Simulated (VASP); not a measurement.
OSZICAR of a VASP run on TaZn$_{2}$ (space group Fd-3m):

File OSZICAR:
```
       N       E                     dE             d eps       ncg     rms          rms(c)
DAV:   1     0.445634001038E+03    0.44563E+03   -0.25894E+04   840   0.159E+03
DAV:   2     0.283233511144E+01   -0.44280E+03   -0.43464E+03   840   0.399E+02
DAV:   3    -0.290165520698E+02   -0.31849E+02   -0.31290E+02   974   0.112E+02
DAV:   4    -0.298211751913E+02   -0.80462E+00   -0.79892E+00   976   0.155E+01
DAV:   5    -0.298338083793E+02   -0.12633E-01   -0.12606E-01   996   0.178E+00    0.144E+01
DAV:   6    -0.281776573313E+02    0.16562E+01   -0.55767E+00  1050   0.266E+01    0.719E+00
DAV:   7    -0.279870656037E+02    0.19059E+00   -0.69139E-01  1042   0.501E+00    0.222E+00
DAV:   8    -0.279528331019E+02    0.34233E-01   -0.12479E-01  1032   0.258E+00    0.102E+00
DAV:   9    -0.279484053837E+02    0.44277E-02   -0.24969E-02  1022   0.150E+00    0.289E-01
DAV:  10    -0.279481803361E+02    0.22505E-03   -0.28489E-03  1074   0.333E-01    0.973E-02
DAV:  11    -0.279480696223E+02    0.11071E-03   -0.70891E-04   988   0.133E-01    0.199E-02
DAV:  12    -0.279480688299E+02    0.79237E-06   -0.19588E-05   990   0.282E-02    0.611E-03
DAV:  13    -0.279480671196E+02    0.17103E-05   -0.25333E-06   936   0.119E-02    0.808E-04
DAV:  14    -0.279480671615E+02   -0.41910E-07   -0.14552E-07  1008   0.203E-03    0.340E-04
DAV:  15    -0.279480671939E+02   -0.32433E-07   -0.57422E-09   518   0.487E-04    0.179E-04
DAV:  16    -0.279480671807E+02    0.13237E-07   -0.16228E-09   516   0.309E-04    0.348E-05
DAV:  17    -0.279480671793E+02    0.14152E-08   -0.32985E-10   510   0.150E-04
   1 F= -.27948067E+02 E0= -.27889415E+02  d E =-.117304E+00
 Linear response reoptimize wavefunctions
DAV:   1    -0.279480671792E+02    0.47294E-10   -0.91386E-11   472   0.741E-05
 Linear response DOF=           2
 Linear response progress:
  Degree of freedom:   1/  2
       N       E                     dE             d eps       ncg     rms          rms(c)
RMM:   1    -0.211613064191E+00   -0.21161E+00    0.31478E-04  5696   0.145E+00
RMM:   2    -0.209770658820E+00    0.18424E-02   -0.29085E-03  4732   0.384E-01    0.510E-02
RMM:   3    -0.209693678967E+00    0.76980E-04   -0.32598E-04  5722   0.666E-02    0.328E-02
RMM:   4    -0.209639123569E+00    0.54555E-04   -0.53797E-05  5640   0.207E-02    0.225E-02
RMM:   5    -0.209553135776E+00    0.85988E-04   -0.18751E-05  5587   0.178E-02    0.436E-03
RMM:   6    -0.209547029671E+00    0.61061E-05   -0.25826E-06  5840   0.462E-03    0.177E-03
RMM:   7    -0.209545841905E+00    0.11878E-05   -0.45519E-07  5886   0.161E-03    0.495E-04
RMM:   8    -0.209547958048E+00   -0.21161E-05   -0.18323E-07  5739   0.636E-04    0.119E-04
RMM:   9    -0.209547882336E+00    0.75712E-07   -0.18385E-08  5923   0.220E-04    0.403E-05
RMM:  10    -0.209547726887E+00    0.15545E-06    0.55190E-08  6051   0.876E-05    0.999E-06
RMM:  11    -0.209547698085E+00    0.28802E-07   -0.13637E-08  6678   0.398E-05    0.501E-06
RMM:  12    -0.209547690195E+00    0.78906E-08    0.13601E-09  6921   0.229E-05    0.194E-06
 Linear response progress:
  Degree of freedom:   2/  2
       N       E                     dE             d eps       ncg     rms          rms(c)
RMM:   1    -0.159084160784E+00   -0.15908E+00    0.13421E+01  2401   0.151E+01
RMM:   2    -0.191630166355E+00   -0.32546E-01   -0.44090E-02  3604   0.101E+00    0.124E-01
RMM:   3    -0.191255445482E+00    0.37472E-03   -0.50358E-03  4363   0.220E-01    0.688E-02
RMM:   4    -0.190840688902E+00    0.41476E-03   -0.52532E-04  4214   0.865E-02    0.263E-02
RMM:   5    -0.190675016423E+00    0.16567E-03   -0.67440E-05  4570   0.305E-02    0.122E-02
RMM:   6    -0.190609836685E+00    0.65180E-04   -0.25540E-05  4661   0.128E-02    0.727E-03
RMM:   7    -0.190564130702E+00    0.45706E-04   -0.38691E-06  4603   0.679E-03    0.132E-03
RMM:   8    -0.190562298808E+00    0.18319E-05   -0.22794E-06  4051   0.352E-03    0.687E-04
RMM:   9    -0.190564722010E+00   -0.24232E-05    0.60447E-07  4726   0.156E-03    0.296E-04
RMM:  10    -0.190565656230E+00   -0.93422E-06   -0.19944E-07  4474   0.811E-04    0.113E-04
RMM:  11    -0.190566094489E+00   -0.43826E-06   -0.27377E-07  4874   0.473E-04    0.343E-05
RMM:  12    -0.190566285182E+00   -0.19069E-06   -0.28299E-07  4985   0.296E-04    0.212E-05
RMM:  13    -0.190566450604E+00   -0.16542E-06   -0.12517E-07  4650   0.203E-04    0.159E-05
RMM:  14    -0.190566595680E+00   -0.14508E-06   -0.88033E-08  4733   0.145E-04    0.118E-05
RMM:  15    -0.190566675085E+00   -0.79405E-07   -0.47087E-08  4698   0.106E-04    0.403E-06
RMM:  16    -0.190566722314E+00   -0.47229E-07   -0.42173E-08  4711   0.801E-05    0.353E-06
RMM:  17    -0.190566736786E+00   -0.14472E-07   -0.16667E-08  4658   0.614E-05    0.440E-06
RMM:  18    -0.190566693952E+00    0.42833E-07   -0.41746E-08  4170   0.509E-05    0.149E-05
RMM:  19    -0.190566724823E+00   -0.30871E-07   -0.49897E-09  3820   0.419E-05    0.114E-05
RMM:  20    -0.190566746480E+00   -0.21656E-07   -0.12002E-08  4319   0.356E-05    0.962E-06
RMM:  21    -0.190566747451E+00   -0.97149E-09   -0.50093E-09  3633   0.302E-05    0.108E-05
 Linear response finished
```

**Question.** Which electronic solver shows in the log?

**Answer.** The ground state was solved by blocked Davidson (the DAV lines), as the INCAR's ALGO = Normal asks. The RMM lines belong to the linear-response part that follows (IBRION = 8) and are no sign of ALGO = Fast or VeryFast.

**Question.** Can the final energy be trusted as converged?

**Answer.** The electronic steps converged, which doesn't show that the cutoff and k-mesh are converged too. The run had EDIFF = 1E-8, NELM = 100 (PBE GGA, plane waves, VASP's PBE PAW potentials (set 64)).

The structure was generated: TaZn2 was put into an ordered model structure, which need not be its known phase. The cell was not relaxed at this level. The run is one of a series of settings (EDIFF = 1E-8, IBRION = 8, LEPSILON = .FALSE., NSW = 1 against the base run), some of them coarse on purpose.
